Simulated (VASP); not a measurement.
# Ti2Si13Sn in VASP: notebook

Runs on Ti2Si13Sn. Level: PBE. Tasks: single point, molecular dynamics.

All numbers are computed with VASP 6.6.1; they aren't measurements. Logs are shortened: lines on timing, memory, paths and dates and some standing lists are left out, and cuts for length are marked.

### Step 1. The cell of the first run

The cell holds a disordered packing, 16 atoms: a = 6.783 Å, b = 6.467 Å, c = 6.462 Å, α = 87.67°, β = 88.07°, γ = 90.59°.

### Step 2. Single point, PBE

Contents of INCAR:

```
SYSTEM = Ti2Si13Sn
PREC     = Accurate       ! precision mode
ENCUT    = 520            ! plane-wave cutoff, eV
EDIFF    = 1E-6           ! SCF threshold, eV
ISMEAR   = -1             ! smearing method
SIGMA    = 0.05           ! smearing width, eV
LREAL    = Auto         
LASPH    = .True.         ! aspherical terms in the spheres
NELM     = 80             ! most SCF steps
ALGO     = Normal         ! electronic algorithm
ISIF     = 2              ! what is computed and relaxed
LWAVE    = .False.        ! write WAVECAR
LCHARG   = .True.         ! write CHGCAR
GGA      = PE             ! functional
LELF     = .True.         ! ELF
LVHAR    = .True.       
ISYM     = 0            
NBANDS   = 59             ! bands
```

Contents of KPOINTS:

```
Automatic mesh
0
Gamma
  1 1 1
  0.25 0.25 0.25
```

Contents of POSCAR:

```
Ti2Si13Sn
1.0
    6.7816700000     -0.0349430000      0.1121080000
   -0.0349430000      6.4658950000      0.1319420000
    0.1121080000      0.1319420000      6.4600740000
Si Ti Sn
13 2 1
Direct
    0.8839400382      0.7594800011      0.1479633112
    0.0793393507      0.2116863015      0.0890539505
    0.1534705906      0.5088518339      0.8736656562
    0.7131636419      0.2243900987      0.1342579314
    0.3824881732      0.8435850097      0.5032452759
    0.3835720042      0.6697153252      0.0901015887
    0.4121061583      0.3476825881      0.3652826062
    0.8803711155      0.6062040777      0.6792218753
    0.6554568813      0.6429817925      0.4156210496
    0.1508056057      0.6070846701      0.3894504180
    0.4156666132      0.1990190344      0.7053512820
    0.3945041973      0.0376915890      0.1646428229
    0.5960770112      0.4747177143      0.8565265342
    0.1416701810      0.9357523560      0.8006616646
    0.6347335451      0.8914050035      0.8644960619
    0.8979661826      0.0557237523      0.4909179839
```

Potentials or basis: VASP PAW PBE potentials, release 64 (Si, Ti_sv, Sn_d).

Launch:

```bash
cat potpaw_PBE.64/Si/POTCAR potpaw_PBE.64/Ti_sv/POTCAR potpaw_PBE.64/Sn_d/POTCAR > POTCAR
mpirun -np 1 vasp_std > vasp.out
```

OUTCAR:

```text
SYSTEM = Ti2Si13Sn
   PREC = Accurate
   ENCUT = 520
   EDIFF = 1E-6
   ISMEAR = -1
   LREAL = Auto
   LASPH = .True.
   NELM = 80
   ISIF = 2
   GGA = PE
   ISYM = 0

 ion  position               nearest neighbor table
   1  0.884  0.759  0.148-   9 2.38  10 2.60  15 2.66  14 2.98  16 2.99   3 3.03
   2  0.079  0.212  0.089-   3 2.37  12 2.48   4 2.49  14 2.66  16 2.97   7 3.07
   3  0.153  0.509  0.874-   8 2.35   2 2.37   6 2.39  14 2.78  11 2.91  13 3.01   1 3.03
   4  0.713  0.224  0.134-  12 2.46   2 2.49  13 2.52   7 2.64  16 2.84  15 2.88
   5  0.382  0.844  0.503-   9 2.34  10 2.34  12 2.48  14 2.57  11 2.70   6 2.94  15 2.96
   6  0.384  0.670  0.090-   3 2.39  13 2.45  12 2.45  10 2.47  15 2.59   7 2.70   9 2.85   5 2.94
                            14 3.03
   7  0.412  0.348  0.365-  11 2.36  12 2.44  10 2.46   9 2.55   4 2.64   6 2.70   2 3.07
   8  0.880  0.606  0.679-   9 2.33  13 2.34   3 2.35  10 2.58  15 2.78  14 2.91  16 3.11
   9  0.655  0.643  0.416-   8 2.33   5 2.34   1 2.38   7 2.55   6 2.85  13 3.02  16 3.18
  10  0.151  0.607  0.389-   5 2.34   7 2.46   6 2.47   8 2.58   1 2.60
  11  0.416  0.199  0.705-   7 2.36  13 2.41  14 2.55  15 2.69   5 2.70   3 2.91  12 3.10
  12  0.395  0.038  0.165-   7 2.44   6 2.45   4 2.46   5 2.48   2 2.48  15 2.70  11 3.10
  13  0.596  0.475  0.857-   8 2.34  11 2.41   6 2.45   4 2.52  15 2.71   3 3.01   9 3.02
  14  0.142  0.936  0.801-  11 2.55   5 2.57   2 2.66  16 2.73   3 2.78   8 2.91   1 2.98   6 3.03

  15  0.635  0.891  0.864-   6 2.59   1 2.66  11 2.69  12 2.70  13 2.71   8 2.78   4 2.88   5 2.96
                            16 3.10
  16  0.898  0.056  0.491-  14 2.73   4 2.84   2 2.97   1 2.99  15 3.10   8 3.11   9 3.18

IMPORTANT INFORMATION: All symmetrisations will be switched off!
NOSYMM: (Re-)initialisation of all symmetry stuff for point group C_1.

----------------------------------------------------------------------------------------

                                     Primitive cell

  volume of cell :     283.0632

  direct lattice vectors                    reciprocal lattice vectors
     6.781670000 -0.034943000  0.112108000     0.147503286  0.000849726 -0.002577124
    -0.034943000  6.465895000  0.131942000     0.000849726  0.154727010 -0.003174925
     0.112108000  0.131942000  6.460074000    -0.002577124 -0.003174925  0.154906557

  length of vectors
     6.782686577  6.467335453  6.462393750     0.147528244  0.154761913  0.154960521

  position of ions in fractional coordinates (direct lattice)
     0.883940038  0.759480001  0.147963311
     0.079339351  0.211686302  0.089053951
     0.153470591  0.508851834  0.873665656
     0.713163642  0.224390099  0.134257931
     0.382488173  0.843585010  0.503245276
     0.383572004  0.669715325  0.090101589
[... 8 lines left out ...]
     0.634733545  0.891405003  0.864496062
     0.897966183  0.055723752  0.490917984

  ion indices of the primitive-cell ions
   primitive index   ion index
                 1           1
                 2           2
[... 75 lines left out ...]
   EMIN   =  10.00;   EMAX   =-10.00  energy-range for DOS
   EFERMI =   0.00;   METHOD = LEGACY
   ISMEAR =    -1;   SIGMA  =   0.05  broadening in eV -4-tet -1-fermi 0-gaus
   EFERMI_NEDOS =   21; number of points for ismear=-14 and -15
   IALGO  =     38    algorithm
   IMIX   =      4    mixing-type and parameters
     AMIX     =   0.40;   BMIX     =  1.00
     AMIX_MAG =   1.60;   BMIX_MAG =  1.00
  volume/ion in A,a.u.               =      17.69       119.39
  Fermi-wavevector in a.u.,A,eV,Ry     =   1.117364  2.111511 16.986894  1.248501
  Thomas-Fermi vector in A             =   2.253986
   LORBIT       =      0    0 simple, 1 ext, 2 COOP (PROOUT), +10 PAW based schemes
   GGA     = PE    functional components
   LHFCALC =     F    Hartree Fock is set to
   AEXX    =    0.0000 exact exchange contribution
   IVDW    =     0    specifies the selected vdW correction
   LEPSILON=     F    determine dielectric tensor
   LRPA    =     F    only Hartree local field effects (RPA)
 non-spin polarized calculation
  energy-cutoff  :      520.00
  volume of cell :      283.06
 maximum number of plane-waves:      7631
 NGX is ok and might be reduce to    50
   NGX = 25   NGY = 25   NGZ = 23

 number of electron      89.9999998 magnetization

 Free energy of the ion-electron system (eV)
  ---------------------------------------------------
  ext. energy  EPLUGINS =         0.00000000
  ---------------------------------------------------
  free energy    TOTEN  =       -87.82572310 eV

  energy without entropy =      -87.82382628  energy(sigma->0) =      -87.82477469

 E-fermi :   7.7813     XC(G=0): -10.4718

 val. band max:        7.4458999553   @ k =   0.2500   0.2500   0.2500
 cond. band min:       8.1174934892   @ k =   0.2500   0.2500   0.2500
 fundamental gap:      0.6715935339
 Fermi energy:         7.7813152410

 k-point     1 :       0.2500    0.2500    0.2500
  band No.  band energies     occupation
      1     -49.4645      2.00000
      2     -49.2538      2.00000
      3     -25.8471      2.00000
      4     -25.7341      2.00000
      5     -25.6279      2.00000
      6     -25.6004      2.00000
[... 49 lines left out ...]
     56       9.9825      0.00000
     57      10.1489      0.00000
 [bands above 57 left out]

------------------------ aborting loop because EDIFF is reached ----------------------------------------

  FORCE on cell =-STRESS in cart. coord.  units (eV):
  Direction    XX          YY          ZZ          XY          YZ          ZX
  --------------------------------------------------------------------------------------
  -------------------------------------------------------------------------------------
  Total       -2.7110815     -3.3896922      0.0985678      6.5209890      1.0716625      7.8586384
  in kB      -15.3451012    -19.1861323      0.5579073     36.9097109      6.0657601     44.4809937
  external PRESSURE =     -11.3244421 kB  Pullay stress =       0.0000000 kB

 VOLUME and BASIS-vectors are now :
 -----------------------------------------------------------------------------
  energy-cutoff  :      520.00
  volume of cell :      283.06
      direct lattice vectors                 reciprocal lattice vectors
     6.781670000 -0.034943000  0.112108000     0.147503286  0.000849726 -0.002577124
    -0.034943000  6.465895000  0.131942000     0.000849726  0.154727010 -0.003174925
     0.112108000  0.131942000  6.460074000    -0.002577124 -0.003174925  0.154906557

 POSITION                                       TOTAL-FORCE (eV/Angst)
 -----------------------------------------------------------------------------------
      5.98464      4.89935      1.15516         0.018173      0.235222     -0.050303
      0.54064      1.37772      0.61212        -0.214362     -0.091949      0.031954
      1.12095      3.40009      5.72829         0.881788     -0.117188      0.528886
      4.84365      1.44368      0.97687        -0.202614     -0.083053      0.256078
      2.62085      5.50757      3.40519         0.065918      0.583263      0.180746
      2.58796      4.32879      0.71343         0.066890     -0.256892     -0.153113
[... 8 lines left out ...]
      4.37032      5.85562      5.77348         0.211754      0.371732     -0.029936
      6.14280      0.39370      3.27939        -0.491776      0.318949     -0.591803
 -----------------------------------------------------------------------------------
    total drift:                                0.000697      0.002899     -0.003979

  FREE ENERGIE OF THE ION-ELECTRON SYSTEM (eV)
  ---------------------------------------------------
  free  energy   TOTEN  =       -87.8257231006 eV

  energy  without entropy=      -87.8238262758  energy(sigma->0) =      -87.82477469
```

OSZICAR:

```text
N       E                     dE             d eps       ncg     rms          rms(c)
DAV:   1     0.769353081103E+03    0.76935E+03   -0.37940E+04   118   0.153E+03
DAV:   2     0.319818092919E+02   -0.73737E+03   -0.70395E+03   126   0.411E+02
DAV:   3    -0.837330786159E+02   -0.11571E+03   -0.11118E+03   177   0.144E+02
DAV:   4    -0.936636087686E+02   -0.99305E+01   -0.98471E+01   188   0.376E+01
DAV:   5    -0.942386176903E+02   -0.57501E+00   -0.57388E+00   164   0.710E+00    0.190E+01
DAV:   6    -0.951001634215E+02   -0.86155E+00   -0.75054E+01   164   0.350E+01    0.296E+01
DAV:   7    -0.887707262825E+02    0.63294E+01   -0.10636E+02   156   0.431E+01    0.103E+01
DAV:   8    -0.882287598046E+02    0.54197E+00   -0.66460E+00   148   0.951E+00    0.499E+00
DAV:   9    -0.878867299526E+02    0.34203E+00   -0.16996E+00   164   0.590E+00    0.220E+00
DAV:  10    -0.878447524386E+02    0.41978E-01   -0.52418E-01   156   0.329E+00    0.144E+00
DAV:  11    -0.878253374222E+02    0.19415E-01   -0.11501E-01   140   0.154E+00    0.707E-01
DAV:  12    -0.878257230596E+02   -0.38564E-03   -0.17748E-02   148   0.718E-01    0.317E-01
DAV:  13    -0.878257086043E+02    0.14455E-04   -0.33254E-03   164   0.292E-01    0.898E-02
DAV:  14    -0.878257284277E+02   -0.19823E-04   -0.32758E-04   172   0.857E-02    0.397E-02
DAV:  15    -0.878257235446E+02    0.48831E-05   -0.42070E-05   164   0.359E-02    0.149E-02
DAV:  16    -0.878257231006E+02    0.44407E-06   -0.62379E-06   140   0.109E-02
   1 F= -.87825723E+02 E0= -.87824775E+02  d E =-.189682E-02
```

Run time: 71 s. Hardware: 1 thread of Intel Xeon 8259CL, shared host; peak memory 0.32 GiB.

Results:

* Free energy: -87.8257 eV
* Pressure: -1.1 GPa
* Largest force: 1.237 eV/Å

Forces in eV/Å, atoms in the order of the input:
```
Si   0.018  0.235 -0.050
Si  -0.214 -0.092  0.032
Si   0.882 -0.117  0.529
Si  -0.203 -0.083  0.256
Si   0.066  0.583  0.181
Si   0.067 -0.257 -0.153
Si   0.838  0.831 -0.314
Si   0.197  0.314  0.023
Si  -0.896 -0.731 -0.438
Si  -0.428 -0.357 -0.452
Si   0.166  0.327 -0.020
Si   0.086 -0.332 -0.059
Si  -0.131 -0.168  0.493
Ti  -0.167 -0.843  0.595
Ti   0.212  0.372 -0.030
Sn  -0.492  0.319 -0.592
```

Caveat: the k points lie up to 0.97 Å⁻¹ apart; the atoms stand as in a frame of molecular dynamics; spin-orbit coupling is left out, which moves the levels of the heavy elements.

[end of part 1 of 2]
